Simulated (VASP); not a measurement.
Method: PBEsol GGA, VASP's PBE PAW potentials (set 64) (plane waves; VASP).

VASP ran on this input.

INCAR:
```
! general
SYSTEM   =  As2S3
PREC     =  Accurate
ENCUT    =  210   ! plane-wave cut-off (eV)
LREAL    =  Auto   ! projection in real space or not
LASPH    =  .TRUE.

! electronic loop
EDIFF    =  1E-6
NELM     =  100   ! most electronic steps
ALGO     =  Normal   ! blocked Davidson
LMAXMIX  =  4   ! l cut-off of mixed one-centre charges

! smearing
ISMEAR   =  1
SIGMA    =  0.272

! functional
GGA      =  PS   ! PBEsol

! ions
ISIF     =  2   ! forces and stress, cell fixed

! output
LWAVE    =  .FALSE.
LCHARG   =  .FALSE.
```

**KPOINTS**
```
Automatic mesh
0
G
  8 8 8
0.5 0.5 0.5
```

File POSCAR:
```
As2S3
1.0
  5.7561770000   0.0000000000   0.0000000000
  0.0139290000   8.8673700000   0.0000000000
  2.4004610000   2.0404930000  10.0070100000
As S
8 12
Cart
  4.2838438645   6.3459735030   3.2482754460
  3.8867231355   4.5618894970   6.7587345540
  1.4461619084   7.6824297848   1.6651664640
  6.7244050916   3.2254332152   8.3418435360
  4.0029755318   3.2274426575   1.7002910691
  4.1675914682   7.6804203425   8.3067189309
  1.1735603959   1.9054920786   3.2880032757
  6.9970066041   9.0023709214   6.7190067243
  0.8602495477   0.9469114502   1.2674878866
  7.3103174523   9.9609515498   8.7395221134
  3.4448742484   8.2843866395   2.4642262125
  4.7256927516   2.6234763605   7.5427837875
  2.0276104740   3.8515726859   2.5380779463
  6.1429565260   7.0562903141   7.4689320537
  6.3052191194   7.2223481028   3.6840807315
  1.8653478806   3.6855148972   6.3229292685
  4.9123549683   2.7915900576   3.7180044954
  3.2582120317   8.1162729424   6.2890055046
  4.5957655748   5.3440530790   1.2491750583
  3.5748014252   5.5638099210   8.7578349417
```

POTCAR, in this order: As S (PBE.64 set). Program: vasp_std.

Output

**OUTCAR**
```
 ion  position               nearest neighbor table
   1  0.607  0.641  0.325-  15 2.25  11 2.25  19 2.26
   2  0.393  0.359  0.675-  16 2.25  12 2.25  20 2.26
   3  0.180  0.828  0.166-  11 2.24   9 2.24  15 2.26
   4  0.820  0.172  0.834-  12 2.24  10 2.24  16 2.26
   5  0.624  0.325  0.170-  13 2.23  19 2.24  17 2.26
   6  0.376  0.675  0.830-  14 2.23  20 2.24  18 2.26
   7  0.067  0.139  0.329-  17 2.24  13 2.25   9 2.26
   8  0.933  0.861  0.671-  18 2.24  14 2.25  10 2.26
   9  0.096  0.078  0.127-   3 2.24   7 2.26
  10  0.904  0.922  0.873-   4 2.24   8 2.26
  11  0.494  0.878  0.246-   3 2.24   1 2.25
  12  0.506  0.122  0.754-   4 2.24   2 2.25
  13  0.246  0.376  0.254-   5 2.23   7 2.25
  14  0.754  0.624  0.746-   6 2.23   8 2.25
  15  0.940  0.730  0.368-   1 2.25   3 2.26
  16  0.060  0.270  0.632-   2 2.25   4 2.26
  17  0.698  0.229  0.372-   7 2.24   5 2.26
  18  0.302  0.771  0.628-   8 2.24   6 2.26
  19  0.745  0.574  0.125-   5 2.24   1 2.26
  20  0.255  0.426  0.875-   6 2.24   2 2.26
  LATTYP: Found a triclinic cell.
 ALAT       =    13.0703712375
 B/A-ratio  =     0.4403988912
 C/A-ratio  =     0.6784337475
...
```

**OSZICAR**
```
       N       E                     dE             d eps       ncg     rms          rms(c)
DAV:   1     0.416741631356E+03    0.41674E+03   -0.27794E+04 34328   0.685E+02
DAV:   2    -0.561093333258E+02   -0.47285E+03   -0.45463E+03 43615   0.183E+02
DAV:   3    -0.957751871859E+02   -0.39666E+02   -0.39303E+02 39892   0.581E+01
DAV:   4    -0.972469941718E+02   -0.14718E+01   -0.14649E+01 47744   0.107E+01
DAV:   5    -0.972754808194E+02   -0.28487E-01   -0.28447E-01 41770   0.161E+00    0.323E+01
DAV:   6    -0.952038019316E+02    0.20717E+01   -0.48400E+00 43072   0.598E+00    0.217E+01
DAV:   7    -0.950767475971E+02    0.12705E+00   -0.21476E+00 42213   0.380E+00    0.194E+00
DAV:   8    -0.950106891863E+02    0.66058E-01   -0.30267E-01 40168   0.176E+00    0.144E+00
DAV:   9    -0.950146124562E+02   -0.39233E-02   -0.56874E-02 40333   0.691E-01    0.384E-01
DAV:  10    -0.950140739405E+02    0.53852E-03   -0.45877E-03 43248   0.234E-01    0.276E-01
DAV:  11    -0.950142500421E+02   -0.17610E-03   -0.94288E-04 40333   0.998E-02    0.947E-02
DAV:  12    -0.950142186226E+02    0.31419E-04   -0.21936E-04 49632   0.406E-02    0.583E-02
DAV:  13    -0.950142210977E+02   -0.24751E-05   -0.44181E-05 41320   0.202E-02    0.204E-02
DAV:  14    -0.950142274089E+02   -0.63112E-05   -0.19287E-05 50144   0.124E-02    0.214E-02
DAV:  15    -0.950142271562E+02    0.25272E-06   -0.11652E-05 44272   0.102E-02    0.823E-03
DAV:  16    -0.950142278699E+02   -0.71379E-06   -0.11942E-06 25552   0.349E-03
   1 F= -.95014228E+02 E0= -.95029316E+02  d E =0.452647E-01
```

File OUTCAR:
```
------------------------ aborting loop because EDIFF is reached ----------------------------------------
  FORCE on cell =-STRESS in cart. coord.  units (eV):
  Direction    XX          YY          ZZ          XY          YZ          ZX
  --------------------------------------------------------------------------------------
  Total       -3.4921296     -2.9825946     -3.6697939      0.0001926     -0.7165535     -0.0628121
  in kB      -10.9538711     -9.3555969    -11.5111564      0.0006041     -2.2476357     -0.1970246
  external PRESSURE =     -10.6068748 kB  Pullay stress =       0.0000000 kB
  volume of cell :      510.78
      direct lattice vectors                 reciprocal lattice vectors
     5.756177000  0.000000000  0.000000000     0.173726416 -0.000272892 -0.041617491
     0.013929000  8.867370000  0.000000000     0.000000000  0.112773009 -0.022995134
     2.400461000  2.040493000 10.007010000     0.000000000  0.000000000  0.099929949
 POSITION                                       TOTAL-FORCE (eV/Angst)
 -----------------------------------------------------------------------------------
      4.28384      6.34597      3.24828        -0.301838     -0.402499      0.454326
      3.88672      4.56189      6.75873         0.301838      0.402499     -0.454326
      1.44616      7.68243      1.66517        -0.170026     -0.446632     -0.458192
      6.72441      3.22543      8.34184         0.170026      0.446632      0.458192
      4.00298      3.22744      1.70029         0.145373     -0.460156     -0.446708
      4.16759      7.68042      8.30672        -0.145373      0.460156      0.446708
      1.17356      1.90549      3.28800         0.293468     -0.408481      0.451955
      6.99701      9.00237      6.71901        -0.293468      0.408481     -0.451955
      0.86025      0.94691      1.26749        -0.159779      0.241555     -0.490184
      7.31032      9.96095      8.73952         0.159779     -0.241555      0.490184
      3.44487      8.28439      2.46423         0.221468      0.526734      0.025338
      4.72569      2.62348      7.54278        -0.221468     -0.526734     -0.025338
      2.02761      3.85157      2.53808        -0.214549      0.528457      0.032572
      6.14296      7.05629      7.46893         0.214549     -0.528457     -0.032572
      6.30522      7.22235      3.68408         0.237736      0.093540      0.483841
      1.86535      3.68551      6.32293        -0.237736     -0.093540     -0.483841
      4.91235      2.79159      3.71800        -0.226354      0.104467      0.472889
      3.25821      8.11627      6.28901         0.226354     -0.104467     -0.472889
      4.59577      5.34405      1.24918         0.145358      0.234017     -0.487170
      3.57480      5.56381      8.75783        -0.145358     -0.234017      0.487170
 -----------------------------------------------------------------------------------
    total drift:                                0.000000     -0.000000     -0.000000
  FREE ENERGIE OF THE ION-ELECTRON SYSTEM (eV)
  ---------------------------------------------------
  free  energy   TOTEN  =       -95.0142278699 eV

  energy  without entropy=      -95.0594925574  energy(sigma->0) =      -95.02931610
```
(Selected blocks of OUTCAR.)

At this cut-off the stress carries a Pulay error, which pulls relaxed volumes low.

The structure comes from a computed database's As2S3 entry; how it stands against other phases isn't given here. The cell was not relaxed at this level. The run is one of a series of settings (ENCUT = 210, ISMEAR = 1, SIGMA = 0.272, KPOINTS 8×8×8 Γ-centred mesh shifted by (0.5, 0.5, 0.5) against the base run), some of them coarse on purpose.
